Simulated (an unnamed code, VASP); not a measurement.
# Cross-check of CF (F-CC-F chair 3 layers, AA) between VASP and the unnamed code, part 2 of 2

One calculation is typed for both programs; each brings its own data sets. How far apart do they land? Of the first pair: The structure shown is the start of the unnamed-code relaxation below; VASP solves that cell, so the two are compared at the walk's first step.

VASP 6.6.1 and the unnamed code.

So far: The structure; the unnamed code: relaxation, PBE with D3(BJ).

**3. VASP: single point, PBE with D3(BJ), start cell, pair 1**

Level of this step: PBE with D3(BJ); plane waves and PAW (F, C) (VASP).

The same cell, functional, mesh and smearing now go to VASP, with its own data sets.

Lines of VASP's logs that name or quote its potential files are left out.

Contents of INCAR:

```
SYSTEM = CF
PREC = Accurate
ENCUT = 520
EDIFF = 1E-06
NELM = 120
ISMEAR = -1
SIGMA = 0.05
LREAL = .FALSE.
ALGO = Normal
GGA = PE
IVDW = 12
NBANDS = 45
LORBIT = 11
LWAVE = .FALSE.
LCHARG = .FALSE.
ISIF = 2
LDIPOL = .TRUE.
IDIPOL = 3
DIPOL = 0.5 0.5 0.5
LVHAR = .TRUE.
LASPH = .TRUE.
GGA_COMPAT = .FALSE.
EFERMI = MIDGAP
NELMDL = -8
KPAR = 2
```

Contents of POSCAR:

```
CF
1.0
    2.5080000000      0.0000000000      0.0000000000
   -1.2540000000      2.1719920000      0.0000000000
    0.0000000000      0.0000000000     60.8000000000
F C
6 6
Direct
    0.6666664366      0.3333331032      0.3774671053
    0.3333331032      0.6666664366      0.4295504441
    0.6666664366      0.3333331032      0.4739583388
    0.3333331032      0.6666664366      0.5260416612
    0.6666664366      0.3333331032      0.5704495559
    0.3333331032      0.6666664366      0.6225328947
    0.6666664366      0.3333331032      0.3993421053
    0.3333331032      0.6666664366      0.4076754441
    0.6666664366      0.3333331032      0.4958333388
    0.3333331032      0.6666664366      0.5041666612
    0.6666664366      0.3333331032      0.5923245559
    0.3333331032      0.6666664366      0.6006578947
```

Contents of KPOINTS:

```
Automatic mesh
0
Gamma
18 18 1
0 0 0
```

PAW data sets: F and C (PBE family, release 64).

Launch:

```sh
$ mpirun -np 2 vasp_std
```

Numbers of over 12 decimals in the logs are rounded to 6 here.

Log:

```text
[banner, memory and clock lines left out]
running    2 mpi-ranks, on    1 nodes
 distrk:  each k-point on    1 cores,    2 groups
 distr:  one band on    1 cores,    1 groups

 POSCAR found type information on POSCAR F C
 POSCAR found :  2 types and      12 ions
 LDA part: xc-table for (Slater+PW92), standard interpolation
|                                                                             |
|           W    W    AA    RRRRR   N    N  II  N    N   GGGG   !!!           |
|           W    W   A  A   R    R  NN   N  II  NN   N  G    G  !!!           |
|           W    W  A    A  R    R  N N  N  II  N N  N  G       !!!           |
|           W WW W  AAAAAA  RRRRR   N  N N  II  N  N N  G  GGG   !            |
|           WW  WW  A    A  R   R   N   NN  II  N   NN  G    G                |
|           W    W  A    A  R    R  N    N  II  N    N   GGGG   !!!           |
|                                                                             |
|     One of the lattice vectors is very long (>50 A), but AMIN is rather     |
|     large. This can spoil convergence since charge sloshing might occur     |
|     along the long lattice vector. If problems with convergence are         |
|     observed, try to decrease AMIN to a smaller value (e.g. 0.01).          |
|     Note: This warning only applies if the self-consistency cycle is        |
|     used.                                                                   |
|                                                                             |

 POSCAR, INCAR and KPOINTS ok, starting setup
 FFT: planning ... GRIDC
 FFT: planning ... GRID_SOFT
 FFT: planning ... GRID
 WAVECAR not read
 entering main loop
       N       E                     dE             d eps       ncg     rms          rms(c)
DAV:   1     0.637981371550E+03    0.63798E+03   -0.31238E+04  3722   0.122E+03
DAV:   2    -0.997412269731E+01   -0.64796E+03   -0.60675E+03  4621   0.322E+02
DAV:   3    -0.768414267936E+02   -0.66867E+02   -0.66529E+02  4148   0.114E+02
DAV:   4    -0.780021517971E+02   -0.11607E+01   -0.11554E+01  4197   0.171E+01
DAV:   5    -0.780297895422E+02   -0.27638E-01   -0.27576E-01  4247   0.244E+00
DAV:   6    -0.780308472205E+02   -0.10577E-02   -0.10564E-02  4318   0.450E-01
DAV:   7    -0.780308871256E+02   -0.39905E-04   -0.39877E-04  4311   0.802E-02
DAV:   8    -0.780308890135E+02   -0.18879E-05   -0.18849E-05  4048   0.161E-02    0.146E+01
DAV:   9    -0.753862313585E+02    0.26447E+01   -0.44559E+00  3907   0.126E+01    0.800E+00
DAV:  10    -0.748636187632E+02    0.52261E+00   -0.11912E+00  4058   0.615E+00    0.263E+00
DAV:  11    -0.748739627659E+02   -0.10344E-01   -0.22947E-01  4178   0.302E+00    0.701E-01
DAV:  12    -0.748714712479E+02    0.24915E-02   -0.31231E-02  3965   0.132E+00    0.314E-01
DAV:  13    -0.748715173428E+02   -0.46095E-04   -0.74818E-03  4064   0.472E-01    0.505E-02
DAV:  14    -0.748715410839E+02   -0.23741E-04   -0.15410E-04  4101   0.788E-02    0.218E-02
DAV:  15    -0.748716393048E+02   -0.98221E-04   -0.49120E-05  3929   0.415E-02    0.912E-03
DAV:  16    -0.748716657242E+02   -0.26419E-04   -0.39512E-06  3808   0.159E-02    0.299E-03
DAV:  17    -0.748716815154E+02   -0.15791E-04   -0.10076E-06  2839   0.595E-03    0.138E-03
DAV:  18    -0.748717080014E+02   -0.26486E-04   -0.51662E-07  2742   0.477E-03    0.116E-03
DAV:  19    -0.748717219099E+02   -0.13909E-04   -0.15688E-07  2820   0.316E-03    0.821E-04
DAV:  20    -0.748717386699E+02   -0.16760E-04   -0.36400E-07  2677   0.453E-03    0.397E-04
DAV:  21    -0.748717412127E+02   -0.25428E-05   -0.15961E-07  2831   0.228E-03    0.461E-04
DAV:  22    -0.748717426389E+02   -0.14262E-05   -0.32641E-08  2809   0.116E-03    0.278E-04
DAV:  23    -0.748717434811E+02   -0.84222E-06   -0.10688E-08  2708   0.757E-04
   1 F= -.75948338E+02 E0= -.75948338E+02  d E =-.595607E-14
```

Parts of OUTCAR (step 3):

```text
ion  position               nearest neighbor table
   1  0.667  0.333  0.377-   7 1.33
   2  0.333  0.667  0.430-   8 1.33
   3  0.667  0.333  0.474-   9 1.33
   4  0.333  0.667  0.526-  10 1.33
   5  0.667  0.333  0.570-  11 1.33
   6  0.333  0.667  0.623-  12 1.33
   7  0.667  0.333  0.399-   1 1.33   8 1.53   8 1.53   8 1.53
   8  0.333  0.667  0.408-   2 1.33   7 1.53   7 1.53   7 1.53
   9  0.667  0.333  0.496-   3 1.33  10 1.53  10 1.53  10 1.53
  10  0.333  0.667  0.504-   4 1.33   9 1.53   9 1.53   9 1.53
  11  0.667  0.333  0.592-   5 1.33  12 1.53  12 1.53  12 1.53
  12  0.333  0.667  0.601-   6 1.33  11 1.53  11 1.53  11 1.53

  LATTYP: Found a hexagonal cell.
 ALAT       =     2.5080000000
 C/A-ratio  =    24.2424242424

 Subroutine GETGRP returns: Found 12 space group operations
 (whereof 12 operations were pure point group operations)

The static configuration has the point symmetry D_3d.

 Found     37 irreducible k-points:

   k-points           NKPTS =     37   k-points in BZ     NKDIM =     37   number of bands    NBANDS=     45

   dimension x,y,z NGX =    20 NGY =   20 NGZ =  480
   dimension x,y,z NGXF=    40 NGYF=   40 NGZF=  960

   ENCUT  =  520.0 eV  38.22 Ry    6.18 a.u.   4.66  4.66113.05*2*pi/ulx,y,z

   NELECT =      66.0000    total number of electrons

 k-points in reciprocal lattice and weights: Automatic mesh
   0.00000000  0.00000000  0.00000000       0.003
   0.05555556 -0.00000000  0.00000000       0.019
   0.11111111 -0.00000000  0.00000000       0.019
   0.16666667 -0.00000000  0.00000000       0.019
   0.22222222  0.00000000  0.00000000       0.019
   0.27777778 -0.00000000  0.00000000       0.019
   0.33333333 -0.00000000  0.00000000       0.019
   0.38888889  0.00000000  0.00000000       0.019
   0.44444444  0.00000000  0.00000000       0.019
[...]
0.33333333  0.27777778  0.00000000       0.037
   0.33333333  0.33333333  0.00000000       0.006

 dipolmoment           0.000000      0.000000     -0.000000 electrons x Angstroem

 average (electrostatic) potential at core
       1 -84.5662       2 -84.5684       3 -84.5684       4 -84.5684       5 -84.5684
       6 -84.5662       7 -60.3579       8 -60.3571       9 -60.3577      10 -60.3577
      11 -60.3571      12 -60.3579

 E-fermi :  -2.7536

 k-point     1 :       0.0000    0.0000    0.0000
  band No.  band energies     occupation
    ...
     29      -4.2820      2.00000
     30      -4.2773      2.00000
     31      -4.2773      2.00000
     32      -4.2739      2.00000
     33      -4.2739      2.00000
     34      -1.2334      0.00000
     35      -1.0384      0.00000
     36      -0.8042      0.00000
     37       2.7877      0.00000
     38       2.7893      0.00000
    ...

 k-point     2 :       0.0556   -0.0000    0.0000
  band No.  band energies     occupation
    ...
     29      -4.5210      2.00000
     30      -4.5173      2.00000
     31      -4.3734      2.00000
     32      -4.3681      2.00000
     33      -4.3643      2.00000
     34      -1.0387      0.00000
     35      -0.8439      0.00000
     36      -0.6079      0.00000
     37       2.8819      0.00000
     38       2.8838      0.00000
    ...

 k-point     3 :       0.1111   -0.0000    0.0000
  band No.  band energies     occupation
    ...
     29      -5.1235      2.00000
     30      -5.1192      2.00000
     31      -4.6076      2.00000
     32      -4.6009      2.00000
     33      -4.5957      2.00000
     34      -0.5837      0.00000
     35      -0.3960      0.00000
     36      -0.1660      0.00000
     37       3.1464      0.00000
     38       3.1484      0.00000
    ...

 Edisp (eV)   -1.07659

  Total      11.22863    11.22864    18.22726    -0.00000     0.00000     0.00000
  in kB      54.31854    54.31856    88.17442    -0.00000     0.00000     0.00000
  external pressure =       65.60 kB  Pullay stress =        0.00 kB

  energy-cutoff  :      520.00
  volume of cell :      331.20
      direct lattice vectors                 reciprocal lattice vectors
     2.508000000  0.000000000  0.000000000     0.398724083  0.230203426  0.000000000
    -1.254000000  2.171992000  0.000000000     0.000000000  0.460406852  0.000000000
     0.000000000  0.000000000 60.800000000     0.000000000  0.000000000  0.016447368

 POSITION                                       TOTAL-FORCE (eV/Angst)
 -----------------------------------------------------------------------------------
      1.25400      0.72400     22.95000        -0.000000      0.000000     -2.214877
     -0.00000      1.44799     26.11667        -0.000000      0.000000      2.196509
      1.25400      0.72400     28.81667         0.000000      0.000000     -2.195598
     -0.00000      1.44799     31.98333        -0.000000      0.000000      2.195598
      1.25400      0.72400     34.68333         0.000000      0.000000     -2.196509
     -0.00000      1.44799     37.85000         0.000000      0.000000      2.214877
      1.25400      0.72400     24.28000        -0.000000      0.000000      1.582596
     -0.00000      1.44799     24.78667        -0.000000      0.000000     -1.567842
      1.25400      0.72400     30.14667         0.000000      0.000000      1.574249
     -0.00000      1.44799     30.65333         0.000000      0.000000     -1.574249
      1.25400      0.72400     36.01333        -0.000000      0.000000      1.567842
     -0.00000      1.44799     36.52000        -0.000000      0.000000     -1.582596
 -----------------------------------------------------------------------------------
    total drift:                                0.003718      0.006439      0.000000

  FREE ENERGIE OF THE ION-ELECTRON SYSTEM (eV)
  ---------------------------------------------------
  free  energy   TOTEN  =       -75.9483377818 eV

  energy  without entropy=      -75.9483377818  energy(sigma->0) =      -75.94833778

 vacuum level on the upper side and lower side of the slab         2.975         2.975

 total charge
# of ion       s       p       d       tot
------------------------------------------
    1        1.754   4.407   0.000   6.161
    2        1.754   4.407   0.000   6.162
    3        1.754   4.407   0.000   6.162
    4        1.754   4.407   0.000   6.162
    5        1.754   4.407   0.000   6.162
    6        1.754   4.407   0.000   6.161
    7        0.840   1.731   0.000   2.571
    8        0.840   1.731   0.000   2.571
    9        0.840   1.731   0.000   2.571
   10        0.840   1.731   0.000   2.571
   11        0.840   1.731   0.000   2.571
   12        0.840   1.731   0.000   2.571
--------------------------------------------------
tot         15.564  36.831   0.000  52.395

[... 3 further parts left out ...]
```

**4. Comparison**

Known differences besides the potentials themselves: the unnamed code cuts the interaction across the vacuum, VASP repeats the sheet with a dipole correction (LDIPOL); the cutoff is 420 eV in the unnamed code and 520 eV in VASP. Total energies have different zeros and are not compared.

Forces on 7 of the 12 atoms, those with the largest forces and the largest differences (eV/Å; atoms numbered as in POSCAR):

| atom | unnamed code x, y, z | VASP x, y, z |
| --- | --- | --- |
| F1 | 0.000, 0.000, -1.754 | 0.000, 0.000, -2.215 |
| F2 | 0.000, 0.000, 1.738 | 0.000, 0.000, 2.197 |
| F3 | 0.000, 0.000, -1.736 | 0.000, 0.000, -2.196 |
| F4 | 0.000, 0.000, 1.736 | 0.000, 0.000, 2.196 |
| F5 | 0.000, 0.000, -1.738 | 0.000, 0.000, -2.197 |
| F6 | 0.000, 0.000, 1.754 | 0.000, 0.000, 2.215 |
| C7 | 0.000, 0.000, 1.191 | 0.000, 0.000, 1.583 |

The forces differ by 247 meV/Å r.m.s., which is 22.3 % of the r.m.s. force of 1.105 eV/Å (both taken over all components). Where the cell holds vacuum, a pressure given here is an average over it and none of the material.

**5. The unnamed code: relaxation, PBE with D3(BJ)**

This run makes the geometry at which the two programs are then compared.

The structure compared here is the end of the unnamed-code relaxation.

This is the run of step 2 again, met here at its other cell.

**6. VASP: single point, PBE with D3(BJ), relaxed cell, pair 2**

The same cell, functional, mesh and smearing now go to VASP, with its own data sets.

INCAR is that of step 3.

Contents of POSCAR:

```
CF
1.0
    2.5976993995      0.0000000000      0.0000000000
   -1.2988496997      2.2496736713      0.0000000000
    0.0000000000      0.0000000000     60.8000000002
F C
6 6
Direct
    0.6666666667      0.3333333333      0.3757908588
    0.3333333334      0.6666666666      0.4289935707
    0.6666666667      0.3333333333      0.4734024602
    0.3333333334      0.6666666666      0.5265975398
    0.6666666667      0.3333333333      0.5710064293
    0.3333333334      0.6666666666      0.6242091412
    0.6666666667      0.3333333333      0.3983474164
    0.3333333334      0.6666666666      0.4064421033
    0.6666666667      0.3333333333      0.4959535237
    0.3333333334      0.6666666666      0.5040464763
    0.6666666667      0.3333333333      0.5935578967
    0.3333333334      0.6666666666      0.6016525836
```

KPOINTS is that of step 3.

Launch:

```sh
$ mpirun -np 2 vasp_std
```

Log:

```text
[banner, memory and clock lines left out]
running    2 mpi-ranks, on    1 nodes
[...]
LDA part: xc-table for (Slater+PW92), standard interpolation
 [... a notice as in an earlier step ...]

 POSCAR, INCAR and KPOINTS ok, starting setup
[...]
entering main loop
       N       E                     dE             d eps       ncg     rms          rms(c)
DAV:   1     0.635775222944E+03    0.63578E+03   -0.30624E+04  3698   0.121E+03
DAV:   2    -0.603566464955E+01   -0.64181E+03   -0.60629E+03  4673   0.314E+02
DAV:   3    -0.770782379472E+02   -0.71043E+02   -0.70681E+02  4074   0.116E+02
DAV:   4    -0.783403513521E+02   -0.12621E+01   -0.12566E+01  4227   0.175E+01
[...]
DAV:  21    -0.756523911701E+02   -0.95769E-05   -0.56345E-07  2978   0.470E-03    0.454E-04
DAV:  22    -0.756523935422E+02   -0.23720E-05   -0.16903E-07  2992   0.236E-03    0.556E-04
DAV:  23    -0.756523941887E+02   -0.64650E-06   -0.42213E-08  2834   0.108E-03
   1 F= -.76648458E+02 E0= -.76648458E+02  d E =-.100307E-13
```

From OUTCAR (step 6):

```text
 Edisp (eV)   -0.99606

  Total      -0.15441    -0.15441     2.95920    -0.00000     0.00000     0.00000
  in kB      -0.69625    -0.69625    13.34360    -0.00000     0.00000     0.00000
  external pressure =        3.98 kB  Pullay stress =        0.00 kB

 POSITION                                       TOTAL-FORCE (eV/Angst)
 -----------------------------------------------------------------------------------
      1.29885      0.74989     22.84808        -0.000000      0.000000     -0.389361
      0.00000      1.49978     26.08281        -0.000000      0.000000      0.390578
      1.29885      0.74989     28.78287        -0.000000      0.000000     -0.389746
      0.00000      1.49978     32.01713         0.000000     -0.000000      0.389746
      1.29885      0.74989     34.71719         0.000000      0.000000     -0.390578
      0.00000      1.49978     37.95192        -0.000000     -0.000000      0.389361
      1.29885      0.74989     24.21952         0.000000      0.000000      0.338736
      0.00000      1.49978     24.71168         0.000000     -0.000000     -0.338980
      1.29885      0.74989     30.15397         0.000000     -0.000000      0.339180
      0.00000      1.49978     30.64603        -0.000000      0.000000     -0.339180
      1.29885      0.74989     36.08832        -0.000000      0.000000      0.338980
      0.00000      1.49978     36.58048        -0.000000      0.000000     -0.338736
 -----------------------------------------------------------------------------------
    total drift:                               -0.000003      0.000001      0.000000

  FREE ENERGIE OF THE ION-ELECTRON SYSTEM (eV)
  ---------------------------------------------------
  free  energy   TOTEN  =       -76.6484578692 eV

  energy  without entropy=      -76.6484578692  energy(sigma->0) =      -76.64845787

[... 1 part as in an earlier step ...]

[... 2 further parts left out ...]
[key lines of the parts left out:]
E-fermi :  -3.4460
```

**7. Comparison**

Both answers:

| quantity | unnamed code | VASP | difference |
| --- | --- | --- | --- |
| gap on the k mesh (eV) | 3.044 | 2.998 | +0.046 |

Forces on 7 of the 12 atoms, those with the largest forces and the largest differences (eV/Å; atoms numbered as in POSCAR):

| atom | unnamed code x, y, z | VASP x, y, z |
| --- | --- | --- |
| F1 | 0.000, 0.000, 0.000 | 0.000, 0.000, -0.389 |
| F2 | 0.000, 0.000, 0.000 | 0.000, 0.000, 0.391 |
| F3 | 0.000, 0.000, 0.000 | 0.000, 0.000, -0.390 |
| F4 | 0.000, 0.000, 0.000 | 0.000, 0.000, 0.390 |
| F5 | 0.000, 0.000, 0.000 | 0.000, 0.000, -0.391 |
| F6 | 0.000, 0.000, 0.000 | 0.000, 0.000, 0.389 |
| C10 | 0.000, 0.000, 0.000 | 0.000, 0.000, -0.339 |

The forces differ by 211 meV/Å r.m.s., where the r.m.s. force is 0.000 eV/Å in the unnamed code and 0.211 eV/Å in VASP: the atoms lie near their places of rest in the unnamed code, so a percentage would say little (all taken over all components). A gap on the mesh is an upper bound, since the band edges may lie between its points. Where the cell holds vacuum, a pressure given here is an average over it and none of the material.

**8. What came out**

```json
{
  "r.m.s. force difference (single point, PBE with D3(BJ), start cell, pair 1)": "22 % of the r.m.s. force",
  "r.m.s. force difference (single point, PBE with D3(BJ), relaxed cell, pair 2)": "100 % of the r.m.s. force",
  "difference in gap on the k mesh (single point, PBE with D3(BJ), relaxed cell, pair 2)": "0.046 eV"
}
```

**Reading.** The r.m.s. force difference is 100 % of the r.m.s. force (single point, PBE with D3(BJ), relaxed cell, pair 2), beyond the 3 % picked in this series as the mark of a large difference. What causes the difference of the single point, PBE with D3(BJ), start cell, pair 1 pair stays open here. What causes the difference of the single point, PBE with D3(BJ), relaxed cell, pair 2 pair stays open here. Such differences can come from data sets, numerical settings and the points named under the comparisons, not from the functional's error against experiment.

[Lines on the potential files, build, host, timing and source positions are cut from VASP's logs without a mark.]

[Logs are printed without paths, hosts, clocks, repeated set-up lines and the standing remarks that a program may print on its own settings, such as how far it seeks lower states.]

[Hosts, paths, dates, database ids (printed as entryN), source tags and the programs' standing remarks are cut or masked in the printed files.]

[VASP runs that did not converge can be left out without a line of their own.]
